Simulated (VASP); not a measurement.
# Tl2Ga (I4/mmm) in VASP: single point with PBE

Aim: the single point of Tl2Ga with PBE.

Everything below comes from runs of VASP 6.6.1. Logs are shortened: lines on timing, memory, paths and dates and some standing lists are left out, and cuts for length are marked.

## (1) The cell of the first run

It takes space group I4/mmm (No. 139, tetragonal). Conventional cell: a = 5.027 Å, b = 5.027 Å, c = 7.093 Å, α = 90.00°, β = 90.00°, γ = 90.00°. Tl (site symmetry -4m2) has 4 Ga at 3.08 Å and 6 Tl at 3.55 Å within 4.0 Å. Within 4.0 Å of Ga (site symmetry 4/mmm) lie 8 Tl at 3.08 Å.

## (2) Single point, PBE

INCAR reads:

```
  ALGO = Normal
  EDIFF = 1E-6
  ENCUT = 500
  GGA = PE
  GGA_COMPAT = False
  ISIF = 2
  ISMEAR = 0
  LASPH = True
  LCHARG = True
  LELF = True
  LREAL = False
  LVHAR = True
  LWAVE = False
  NBANDS = 26
  NELM = 120
  PREC = Accurate
  SIGMA = 0.1
```

KPOINTS reads:

```
k-points
0
Gamma
  14 14 14
```

POSCAR reads:

```
Tl2Ga
1.0
   -2.5137477189      2.5137477189      3.5466817982
    2.5137477189     -2.5137477189      3.5466817982
    2.5137477189      2.5137477189     -3.5466817982
Tl Ga
2 1
Direct
    0.7500000000      0.2500000000      0.5000000000
    0.2500000000      0.7500000000      0.5000000000
    0.0000000000      0.0000000000      0.0000000000
```

Potentials or basis: VASP PAW PBE potentials, release 64 (Tl_d, Ga_d).

The run is started by

```sh
$ cat potpaw_PBE.64/Tl_d/POTCAR potpaw_PBE.64/Ga_d/POTCAR > POTCAR
$ mpirun -np 1 vasp_std > vasp.out
```

OUTCAR:

```text
EDIFF = 1E-6
   ENCUT = 500
   GGA = PE
   ISIF = 2
   ISMEAR = 0
   LASPH = True
   LREAL = False
   NELM = 120
   PREC = Accurate

 ion  position               nearest neighbor table
   1  0.750  0.250  0.500-   3 3.08   3 3.08   3 3.08   3 3.08   2 3.55   2 3.55   2 3.55   2 3.55
                             2 3.55   2 3.55
   2  0.250  0.750  0.500-   3 3.08   3 3.08   3 3.08   3 3.08   1 3.55   1 3.55   1 3.55   1 3.55
                             1 3.55   1 3.55
   3  0.000  0.000  0.000-   1 3.08   2 3.08   1 3.08   2 3.08   1 3.08   2 3.08   1 3.08   2 3.08

  LATTYP: Found a body centered tetragonal cell.
 ALAT       =     5.0274954378
 C/A-ratio  =     1.4109139798

  Lattice vectors:

 A1 = (  -2.5137477189,   2.5137477189,   3.5466817982)
 A2 = (   2.5137477189,  -2.5137477189,   3.5466817982)
 A3 = (   2.5137477189,   2.5137477189,  -3.5466817982)

Analysis of symmetry for initial positions (statically):
=====================================================================
 Subroutine PRICEL returns:
 Original cell was already a primitive cell.

 Routine SETGRP: Setting up the symmetry group for a
 body centered tetragonal supercell.

 Subroutine GETGRP returns: Found 16 space group operations
 (whereof 16 operations were pure point group operations)
 out of a pool of 16 trial point group operations.

The static configuration has the point symmetry D_4h.

Analysis of symmetry for dynamics (positions and initial velocities):
=====================================================================
 Subroutine PRICEL returns:
 Original cell was already a primitive cell.

 Routine SETGRP: Setting up the symmetry group for a
 body centered tetragonal supercell.

 Subroutine GETGRP returns: Found 16 space group operations
 (whereof 16 operations were pure point group operations)
 out of a pool of 16 trial point group operations.

The dynamic configuration has the point symmetry D_4h.

 Subroutine INISYM returns: Found 16 space group operations
 (whereof 16 operations are pure point group operations),
 and found     1 'primitive' translations

----------------------------------------------------------------------------------------

                                     Primitive cell

  volume of cell :      89.6449

  direct lattice vectors                    reciprocal lattice vectors
    -2.513747719  2.513747719  3.546681798     0.000000000  0.198906197  0.140976842
     2.513747719 -2.513747719  3.546681798     0.198906197  0.000000000  0.140976842
     2.513747719  2.513747719 -3.546681798     0.198906197  0.198906197  0.000000000

  length of vectors
     5.021633894  5.021633894  5.021633894     0.243799396  0.243799396  0.281295842

  position of ions in fractional coordinates (direct lattice)
     0.750000000  0.250000000  0.500000000
     0.250000000  0.750000000  0.500000000
     0.000000000  0.000000000  0.000000000

  ion indices of the primitive-cell ions
   primitive index   ion index
                 1           1
                 2           2
                 3           3

----------------------------------------------------------------------------------------

 KPOINTS: k-points

Automatic generation of k-mesh.
 Grid dimensions read from file:
 generate k-points for:   14   14   14

 Generating k-lattice:

  Cartesian coordinates                     Fractional coordinates (reciprocal lattice)
     0.000000000  0.014207586  0.010069774     0.071428571  0.000000000  0.000000000
     0.014207586  0.000000000  0.010069774     0.000000000  0.071428571  0.000000000
     0.014207586  0.014207586  0.000000000     0.000000000  0.000000000  0.071428571

  Length of vectors
     0.017414243  0.017414243  0.020092560

  Shift w.r.t. Gamma in fractional coordinates (k-lattice)
     0.000000000  0.000000000  0.000000000

 Subroutine IBZKPT returns following result:
 ===========================================

 Found    244 irreducible k-points:

 Following reciprocal coordinates:
            Coordinates               Weight
  0.000000  0.000000  0.000000      1.000000
  0.071429  0.000000  0.000000      8.000000
  0.142857 -0.000000  0.000000      8.000000
  0.214286  0.000000  0.000000      8.000000
  0.285714  0.000000  0.000000      8.000000
  0.357143 -0.000000  0.000000      8.000000
[... 16 lines left out ...]
  0.214286  0.142857  0.000000     16.000000
  0.285714  0.142857  0.000000     16.000000
 [... further k-points ...]
   k-points           NKPTS =    244   k-points in BZ     NKDIM =    244   number of bands    NBANDS=     26
   number of dos      NEDOS =    301   number of ions     NIONS =      3
   total plane-waves  NPLWV =  64000
   dimension x,y,z NGX =    40 NGY =   40 NGZ =   40
   dimension x,y,z NGXF=    80 NGYF=   80 NGZF=   80
   ions per type =               2   1
   NGX,Y,Z   is equivalent  to a cutoff of  13.24, 13.24, 13.24 a.u.
   NGXF,Y,Z  is equivalent  to a cutoff of  26.48, 26.48, 26.48 a.u.
 SYSTEM =  unknown system
   PREC   = accura    normal or accurate (medium, high low for compatibility)
   ISTART =      0    job   : 0-new  1-cont  2-samecut
   ICHARG =      2    charge: 1-file 2-atom 10-const
   ISPIN  =      1    spin polarized calculation?
   LNONCOLLINEAR =      F non collinear calculations
   LSORBIT =      F    spin-orbit coupling
   LASPH  =      T    aspherical Exc in radial PAW
   ENCUT  =  500.0 eV  36.75 Ry    6.06 a.u.   9.16  9.16  9.16*2*pi/ulx,y,z
   NELM   =    120;   NELMIN=  2; NELMDL= -5     # of ELM steps
   EDIFF  = 0.1E-05   stopping-criterion for ELM
   LREAL  =      F    real-space projection
   EDIFFG = 0.1E-04   stopping-criterion for IOM
   NSW    =      0    number of steps for IOM
   IBRION =     -1    ionic relax: 0-MD 1-quasi-New 2-CG
   NFREE  =      0    steps in history (QN), initial steepest desc. (CG)
   ISIF   =      2    stress and relaxation
   ISYM   =      2    0-nonsym 1-usesym 2-fastsym
   POTIM  = 0.5000    time-step for ionic-motion
   TEBEG  =    0.0;   TEEND  =   0.0 temperature during run
   PSTRESS=    0.0 pullay stress
   NELECT =      39.0000    total number of electrons
   NUPDOWN=      -1.0000    fix difference up-down
   EMIN   =  10.00;   EMAX   =-10.00  energy-range for DOS
   EFERMI =   0.00;   METHOD = LEGACY
   ISMEAR =     0;   SIGMA  =   0.10  broadening in eV -4-tet -1-fermi 0-gaus
   EFERMI_NEDOS =   21; number of points for ismear=-14 and -15
   IALGO  =     38    algorithm
   IMIX   =      4    mixing-type and parameters
     AMIX     =   0.40;   BMIX     =  1.00
     AMIX_MAG =   1.60;   BMIX_MAG =  1.00
  volume/ion in A,a.u.               =      29.88       201.65
  Fermi-wavevector in a.u.,A,eV,Ry     =   1.240474  2.344157 20.936331  1.538777
  Thomas-Fermi vector in A             =   2.374914
   LORBIT       =      0    0 simple, 1 ext, 2 COOP (PROOUT), +10 PAW based schemes
   GGA     = PE    functional components
   LHFCALC =     F    Hartree Fock is set to
   AEXX    =    0.0000 exact exchange contribution
   IVDW    =     0    specifies the selected vdW correction
   LEPSILON=     F    determine dielectric tensor
   LRPA    =     F    only Hartree local field effects (RPA)
 non-spin polarized calculation
 Gauss-broadening in eV      SIGMA  =   0.10
  energy-cutoff  :      500.00
  volume of cell :       89.64
 maximum number of plane-waves:      2293
 NGX is ok and might be reduce to    40
   NGX = 19   NGY = 19   NGZ = 19

 number of electron      39.0000009 magnetization

 Free energy of the ion-electron system (eV)
  ---------------------------------------------------
  ext. energy  EPLUGINS =         0.00000000
  ---------------------------------------------------
  free energy    TOTEN  =        -7.03184947 eV

  energy without entropy =       -7.02318327  energy(sigma->0) =       -7.02751637

 E-fermi :   4.7495     XC(G=0):  -9.4452

 val. band max:        4.7239805416   @ k =   0.2143   0.1429   0.0000
 cond. band min:       4.7500464994   @ k =   0.3571  -0.0000   0.0000
 fundamental gap:      0.0260659577
 Fermi energy:         4.7494862445

 k-point     1 :       0.0000    0.0000    0.0000
  band No.  band energies     occupation
      1     -10.1460      2.00000
      2     -10.1460      2.00000
      3     -10.1460      2.00000
      4     -10.1268      2.00000
      5     -10.1268      2.00000
      6      -6.9029      2.00000
[... 18 lines left out ...]
     25      10.2059      0.00000
     26      10.2167      0.00000

 k-point     2 :       0.0714    0.0000    0.0000
  band No.  band energies     occupation
      1     -10.1462      2.00000
      2     -10.1460      2.00000
      3     -10.1460      2.00000
      4     -10.1267      2.00000
      5     -10.1267      2.00000
      6      -6.8966      2.00000
[... 18 lines left out ...]
     25      10.0044      0.00000
     26      10.1022      0.00000

 k-point     3 :       0.1429   -0.0000    0.0000
  band No.  band energies     occupation
      1     -10.1466      2.00000
      2     -10.1462      2.00000
      3     -10.1461      2.00000
      4     -10.1262      2.00000
      5     -10.1262      2.00000
      6      -6.8776      2.00000
[... 18 lines left out ...]
     25       9.7948      0.00000
     26       9.9428      0.00000

 k-point     4 :       0.2143    0.0000    0.0000
  band No.  band energies     occupation
      1     -10.1473      2.00000
      2     -10.1464      2.00000
      3     -10.1463      2.00000
      4     -10.1256      2.00000
      5     -10.1256      2.00000
      6      -6.8465      2.00000
[... 18 lines left out ...]
     25       9.9336      0.00000
     26       9.9360      0.00000

 k-point     5 :       0.2857    0.0000    0.0000
  band No.  band energies     occupation
      1     -10.1481      2.00000
      2     -10.1466      2.00000
      3     -10.1465      2.00000
      4     -10.1249      2.00000
      5     -10.1248      2.00000
      6      -6.8040      2.00000
[... 18 lines left out ...]
     25      10.2002      0.00000
     26      10.2065      0.00000

 k-point     6 :       0.3571   -0.0000    0.0000
  band No.  band energies     occupation
      1     -10.1488      2.00000
      2     -10.1468      2.00000
      3     -10.1467      2.00000
      4     -10.1242      2.00000
      5     -10.1242      2.00000
      6      -6.7534      2.00000
[... 427 lines left out ...]
 k-point    21 :      -0.0714    0.0714    0.0000
  band No.  band energies     occupation
      1     -10.1463      2.00000
      2     -10.1461      2.00000
      3     -10.1460      2.00000
      4     -10.1268      2.00000
      5     -10.1265      2.00000
      6      -6.9011      2.00000
[... 18 lines left out ...]
     25       9.5378      0.00000
     26      10.3752      0.00000

 k-point    22 :       0.1429    0.1429    0.0000
  band No.  band energies     occupation
      1     -10.1475      2.00000
      2     -10.1465      2.00000
      3     -10.1464      2.00000
      4     -10.1257      2.00000
      5     -10.1250      2.00000
      6      -6.8656      2.00000
[... 18 lines left out ...]
     25       9.3429      0.00000
     26       9.7988      0.00000

 k-point    23 :       0.2143    0.1429    0.0000
  band No.  band energies     occupation
      1     -10.1480      2.00000
      2     -10.1467      2.00000
      3     -10.1466      2.00000
      4     -10.1250      2.00000
      5     -10.1244      2.00000
      6      -6.8444      2.00000
[... 18 lines left out ...]
     25       9.3814      0.00000
     26      10.5265      0.00000

 k-point    24 :       0.2857    0.1429    0.0000
  band No.  band energies     occupation
      1     -10.1486      2.00000
      2     -10.1471      2.00000
      3     -10.1468      2.00000
      4     -10.1243      2.00000
      5     -10.1239      2.00000
      6      -6.8124      2.00000
[... 18 lines left out ...]
     25       9.7141      0.00000
     26      11.2596      0.00000

 [... further k-points ...]

------------------------ aborting loop because EDIFF is reached ----------------------------------------

  FORCE on cell =-STRESS in cart. coord.  units (eV):
  Direction    XX          YY          ZZ          XY          YZ          ZX
  --------------------------------------------------------------------------------------
  -------------------------------------------------------------------------------------
  Total       -0.0148090     -0.0148090      0.0080230      0.0000000      0.0000000      0.0000000
  in kB       -0.2646740     -0.2646740      0.1433910      0.0000000      0.0000000      0.0000000
  external PRESSURE =      -0.1286523 kB  Pullay stress =       0.0000000 kB

 VOLUME and BASIS-vectors are now :
 -----------------------------------------------------------------------------
  energy-cutoff  :      500.00
  volume of cell :       89.64
      direct lattice vectors                 reciprocal lattice vectors
    -2.513747719  2.513747719  3.546681798     0.000000000  0.198906197  0.140976842
     2.513747719 -2.513747719  3.546681798     0.198906197  0.000000000  0.140976842
     2.513747719  2.513747719 -3.546681798     0.198906197  0.198906197  0.000000000

 POSITION                                       TOTAL-FORCE (eV/Angst)
 -----------------------------------------------------------------------------------
     -0.00000      2.51375      1.77334         0.000000      0.000000      0.000000
      2.51375     -0.00000      1.77334        -0.000000     -0.000000      0.000000
      0.00000      0.00000      0.00000         0.000000     -0.000000     -0.000000
 -----------------------------------------------------------------------------------
    total drift:                                0.000000     -0.000000     -0.000000

  FREE ENERGIE OF THE ION-ELECTRON SYSTEM (eV)
  ---------------------------------------------------
  free  energy   TOTEN  =        -7.0318494670 eV

  energy  without entropy=       -7.0231832720  energy(sigma->0) =       -7.02751637
```

Run time: 14 min. Hardware: 1 thread of Oxide Virtual Turin-like, shared host; peak memory 0.57 GiB.

What came out:

| Property | Result |
| --- | --- |
| Free energy | -7.0318 eV |
| Pressure | 0.0 GPa |
| Band gap on the k mesh | zero (an odd number of electrons rules out a gap without spin polarisation) |

Caveat: spin-orbit coupling is left out, which moves the levels of the heavy elements.

The gap in the log of VASP goes by the Fermi energy; the results here count the filled bands.